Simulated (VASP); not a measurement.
Input of a VASP 6.6.1 run:

The input POSCAR:

```
NbSiN3
1.0
    5.7446080000      0.0000000000      0.0000000000
    0.0000000000      5.1577800000      0.0000000000
   -2.7349780000      0.0000000000      5.1875140000
Nb Si N
2 2 6
Direct
    0.5163240000      0.7839360000      0.1856180000
    0.4836760000      0.2839360000      0.8143820000
    0.1604840000      0.7836070000      0.5211440000
    0.8395160000      0.2836070000      0.4788560000
    0.2857660000      0.7385740000      0.3122660000
    0.3848690000      0.6502430000      0.8219790000
    0.8625470000      0.6135930000      0.4156360000
    0.7142340000      0.2385740000      0.6877340000
    0.1374530000      0.1135930000      0.5843640000
    0.6151310000      0.1502430000      0.1780210000
```

Contents of INCAR.step1:

```
  ALGO = Normal
  EDIFF = 1E-6
  ENCUT = 520
  GGA = PE
  ISIF = 2
  ISMEAR = 0
  KPAR = 4
  LASPH = True
  LCHARG = True
  LMAXMIX = 4
  LREAL = False
  LWAVE = False
  NELM = 80
  PREC = Accurate
  SIGMA = 0.03
```

The input KPOINTS.step1:

```
k-points
0
Gamma
  6 6 6
```

Contents of INCAR.step2:

```
  ALGO = Normal
  EDIFF = 1E-6
  ENCUT = 520
  GGA = PE
  ICHARG = 11
  ISIF = 2
  ISMEAR = 0
  KPAR = 4
  LASPH = True
  LCHARG = False
  LMAXMIX = 4
  LREAL = False
  LWAVE = False
  NELM = 80
  PREC = Accurate
  SIGMA = 0.05
```

The input KPOINTS.step2:

```
path GYHCEM1AXH1,MDZ,YD
15
line-mode
reciprocal
 0.0000000000  0.0000000000  0.0000000000  G
 0.0000000000  0.0000000000  0.5000000000  Y

 0.0000000000  0.0000000000  0.5000000000  Y
-0.3470609510  0.0000000000  0.6652339143  H

-0.3470609510  0.0000000000  0.6652339143  H
-0.5000000000  0.0000000000  0.5000000000  C

-0.5000000000  0.0000000000  0.5000000000  C
-0.5000000000  0.5000000000  0.5000000000  E

-0.5000000000  0.5000000000  0.5000000000  E
-0.6529390490  0.5000000000  0.3347660857  M1

-0.6529390490  0.5000000000  0.3347660857  M1
-0.5000000000  0.5000000000  0.0000000000  A

-0.5000000000  0.5000000000  0.0000000000  A
-0.5000000000  0.0000000000  0.0000000000  X

-0.5000000000  0.0000000000  0.0000000000  X
-0.6529390490  0.0000000000  0.3347660857  H1

-0.3470609510  0.5000000000  0.6652339143  M
 0.0000000000  0.5000000000  0.5000000000  D

 0.0000000000  0.5000000000  0.5000000000  D
 0.0000000000  0.5000000000  0.0000000000  Z

 0.0000000000  0.0000000000  0.5000000000  Y
 0.0000000000  0.5000000000  0.5000000000  D
```

Potentials or basis: VASP PAW PBE potentials, release 64 (Nb_sv, Si, N).

The run is started by

```bash
$ cat potpaw_PBE.64/Nb_sv/POTCAR potpaw_PBE.64/Si/POTCAR potpaw_PBE.64/N/POTCAR > POTCAR
$ cp INCAR.step1 INCAR
$ cp KPOINTS.step1 KPOINTS
$ mpirun -np 4 vasp_std > vasp.out
$ cp INCAR.step2 INCAR
$ cp KPOINTS.step2 KPOINTS
$ mpirun -np 4 vasp_std > vasp.out
```

Task: What does it give for the band gap on the k mesh?

Result: 1.75 eV, direct.

Task: What does it give for the band gap along the path?

Result: 1.75 eV, direct.

Levels at the corners of the path, in eV from the valence-band top:
```
point  band 28  band 29  band 30  band 31  band 32  band 33  band 34  band 35  band 36  band 37
    Γ    -1.78    -1.71    -1.28    -0.16     0.00     1.75     2.42     2.57     3.32     4.23
    Y    -1.55    -1.29    -1.26    -0.77    -0.60     2.11     2.99     3.07     3.54     4.34
    Y    -1.55    -1.29    -1.26    -0.77    -0.60     2.11     2.99     3.07     3.54     4.33
    H    -1.64    -1.14    -1.08    -0.70    -0.54     1.92     2.73     2.96     3.77     4.21
    H    -1.64    -1.14    -1.08    -0.70    -0.54     1.92     2.73     2.96     3.77     4.24
    C    -1.32    -1.22    -0.94    -0.81    -0.50     1.85     2.74     3.06     3.37     4.22
    C    -1.32    -1.22    -0.94    -0.81    -0.50     1.85     2.74     3.06     3.37     4.22
    E    -1.47    -1.18    -1.18    -0.30    -0.30     1.88     1.88     3.33     3.33     4.31
    E    -1.47    -1.18    -1.18    -0.30    -0.30     1.88     1.88     3.33     3.33     4.31
   M1    -1.78    -1.08    -1.08    -0.36    -0.36     2.19     2.19     3.12     3.12     4.58
   M1    -1.78    -1.08    -1.08    -0.36    -0.36     2.19     2.19     3.12     3.12     4.58
    A    -1.97    -0.92    -0.92    -0.34    -0.34     2.50     2.50     2.79     2.79     4.39
    A    -1.97    -0.92    -0.92    -0.34    -0.34     2.50     2.50     2.79     2.79     4.39
    X    -1.77    -1.24    -0.77    -0.56    -0.55     1.82     2.43     2.88     4.05     4.36
    X    -1.77    -1.24    -0.77    -0.56    -0.55     1.82     2.43     2.88     4.03     4.30
   H1    -1.64    -1.14    -1.08    -0.70    -0.54     1.92     2.73     2.96     3.77     4.20
    M    -1.78    -1.08    -1.08    -0.36    -0.36     2.19     2.19     3.12     3.12     4.58
    D    -1.77    -0.90    -0.90    -0.68    -0.68     2.32     2.32     3.40     3.40     4.29
    D    -1.77    -0.90    -0.90    -0.68    -0.68     2.32     2.32     3.40     3.40     4.29
    Z    -1.99    -1.16    -1.16    -0.08    -0.08     2.08     2.08     3.28     3.28     4.55
    Y    -1.55    -1.29    -1.26    -0.77    -0.60     2.11     2.99     3.07     3.54     4.37
    D    -1.77    -0.90    -0.90    -0.68    -0.68     2.32     2.32     3.40     3.40     4.29
```

Caveat: the log is that of the step along the path at fixed density, whose energy, stress, charges and moments have no meaning. PBE gaps usually lie below the measured ones, often by a third to a half.

Run time: the PBE band structure behind this (10 atoms in its input) took 2.8 min of wall time on 4 MPI ranks of Intel Xeon 6975P-C (Granite Rapids). The host was shared, so the time is rough.
